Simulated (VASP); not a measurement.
Calculation: PBEsol GGA, VASP's PBE PAW potentials (set 64) (plane waves; VASP).

A VASP calculation is set up with these files.

File POSCAR:
```
TaS2
1
    3.3204554265    -0.0000000420     0.0000000000
   -1.6602272873     2.8755987856    -0.0000000000
    0.0000000000    -0.0000000000     5.9674537112
Ta S
1 2
Direct
  0.0000000000   0.0000000000   0.0000000000
  0.3333330000   0.6666670000   0.2581602869
  0.6666670000   0.3333330000   0.7418397131
```

**KPOINTS**
```
Automatic
0
G
  14 14 7
0 0 0
```

INCAR:
```
! general
SYSTEM =TaS2
PREC   =Accurate
ENCUT  =400
LREAL  =.FALSE.
LASPH  =.TRUE.

! electronic loop
EDIFF  =1E-7
NELM   =100
ALGO   =Normal
LMAXMIX=6

! smearing
ISMEAR =-5

! functional
GGA    =PS

! ions
ISIF   =2

! output
LWAVE  =.FALSE.
LCHARG =.TRUE.
LORBIT =11
NEDOS  =601
```

POTCAR, in this order: Ta_pv S (PBE.64 set). Program: vasp_std.

Output

OSZICAR:
```
       N       E                     dE             d eps       ncg     rms          rms(c)
DAV:   1     0.127224503918E+03    0.12722E+03   -0.10253E+04  4376   0.113E+03
DAV:   2    -0.204190557800E+02   -0.14764E+03   -0.14611E+03  5461   0.288E+02
DAV:   3    -0.259582775896E+02   -0.55392E+01   -0.55023E+01  5910   0.555E+01
DAV:   4    -0.260211223955E+02   -0.62845E-01   -0.62786E-01  5615   0.641E+00
DAV:   5    -0.260223368200E+02   -0.12144E-02   -0.12131E-02  6189   0.822E-01    0.205E+01
DAV:   6    -0.247236635161E+02    0.12987E+01   -0.65945E+00  5097   0.168E+01    0.108E+01
DAV:   7    -0.245962025829E+02    0.12746E+00   -0.90614E-01  5195   0.563E+00    0.421E+00
DAV:   8    -0.245785288685E+02    0.17674E-01   -0.15377E-01  5855   0.276E+00    0.920E-01
DAV:   9    -0.245762161584E+02    0.23127E-02   -0.70013E-03  5560   0.650E-01    0.421E-01
DAV:  10    -0.245758544133E+02    0.36175E-03   -0.39865E-03  5622   0.432E-01    0.807E-02
DAV:  11    -0.245758636407E+02   -0.92274E-05   -0.32309E-04  5832   0.120E-01    0.381E-02
DAV:  12    -0.245758806575E+02   -0.17017E-04   -0.61182E-05  5692   0.617E-02    0.164E-02
DAV:  13    -0.245758762664E+02    0.43912E-05   -0.21428E-05  5713   0.330E-02    0.413E-03
DAV:  14    -0.245758763419E+02   -0.75570E-07   -0.11346E-06  5811   0.836E-03    0.291E-03
DAV:  15    -0.245758763303E+02    0.11616E-07   -0.59058E-08  4225   0.202E-03
   1 F= -.24575876E+02 E0= -.24575876E+02  d E =0.000000E+00
```

### OUTCAR
```
------------------------ aborting loop because EDIFF is reached ----------------------------------------
  FORCE on cell =-STRESS in cart. coord.  units (eV):
  Direction    XX          YY          ZZ          XY          YZ          ZX
  --------------------------------------------------------------------------------------
  Total       -0.0394439     -0.0394439     -0.0187069     -0.0000000     -0.0000000      0.0000000
  in kB       -1.1091133     -1.1091133     -0.5260144     -0.0000002     -0.0000000      0.0000000
  external PRESSURE =      -0.9147470 kB  Pullay stress =       0.0000000 kB
  volume of cell :       56.98
      direct lattice vectors                 reciprocal lattice vectors
     3.320455427 -0.000000042  0.000000000     0.301163509  0.173876786  0.000000000
    -1.660227287  2.875598786  0.000000000     0.000000004  0.347753662  0.000000000
     0.000000000  0.000000000  5.967453711     0.000000000  0.000000000  0.167575661
  FREE ENERGIE OF THE ION-ELECTRON SYSTEM (eV)
  ---------------------------------------------------
  free  energy   TOTEN  =       -24.5758763303 eV

  energy  without entropy=      -24.5758763303  energy(sigma->0) =      -24.57587633

 total charge

# of ion       s       p       d       tot
------------------------------------------
    1        0.308   6.223   2.310   8.841
    2        1.350   2.356   0.000   3.706
    3        1.350   2.356   0.000   3.706
--------------------------------------------------
tot          3.008  10.935   2.310  16.254
```
(Selected blocks of OUTCAR.)

### OUTCAR
```
 val. band max:        5.5127126769   @ k =   0.2143   0.0714   0.2857

 cond. band min:       5.5342836525   @ k =  -0.1429   0.5000   0.1429


 Fermi energy:         5.5232333829

 k-point     1 :       0.0000    0.0000    0.0000
  band No.  band energies     occupation
      1     -29.6459      2.00000
      2     -29.6087      2.00000
      3     -29.6087      2.00000
      4      -9.4504      2.00000
      5      -7.5140      2.00000
      6      -1.5053      2.00000
      7       1.7495      2.00000
      8       1.7495      2.00000
      9       4.1883      2.00000
     10       4.9956      2.00000
     11       4.9956      2.00000
     12       5.4539      1.25886
     13       5.7191      0.00000
     14       5.7191      0.00000
     15       9.4038      0.00000

 k-point     2 :       0.0714    0.0000    0.0000
  band No.  band energies     occupation
      1     -29.6428      2.00000
      2     -29.6248      2.00000
      3     -29.6124      2.00000
      4      -9.3700      2.00000
      5      -7.5090      2.00000
      6      -1.4046      2.00000
      7       1.5756      2.00000
      8       1.7910      2.00000
      9       4.2253      2.00000
     10       4.3290      2.00000
     11       4.6223      2.00000
     12       5.4782      1.13919
     13       5.9966      0.00000
     14       6.0953      0.00000
     15       9.2296      0.00000

 k-point     3 :       0.1429   -0.0000    0.0000
  band No.  band energies     occupation
      1     -29.6699      2.00000
      2     -29.6341      2.00000
      3     -29.6227      2.00000
      4      -9.1378      2.00000
      5      -7.4949      2.00000
      6      -1.1132      2.00000
      7       1.2072      2.00000
      8       1.8920      2.00000
      9       3.1292      2.00000
     10       4.1059      2.00000
     11       4.2660      2.00000
     12       5.3517      2.09060
     13       6.3306      0.00000
     14       6.6134      0.00000
     15       9.1677      0.00000
...
```

Without a dispersion term in the relaxation, distances and binding between the weakly bound layers, chains or molecules are unreliable, and so is what depends on them. For a metal the tetrahedron method with Blöchl corrections gives inexact stress and forces. Unless said otherwise, spin-orbit coupling is left out, though it shifts the bands of the heavy elements here.

The structure was generated: TaS2 was put into the CdI2 type (P-3m1), which need not be its known phase. It was relaxed first, which changed the volume by -12 %. The electron count is odd and the run is not spin-polarised, which forces a metal.
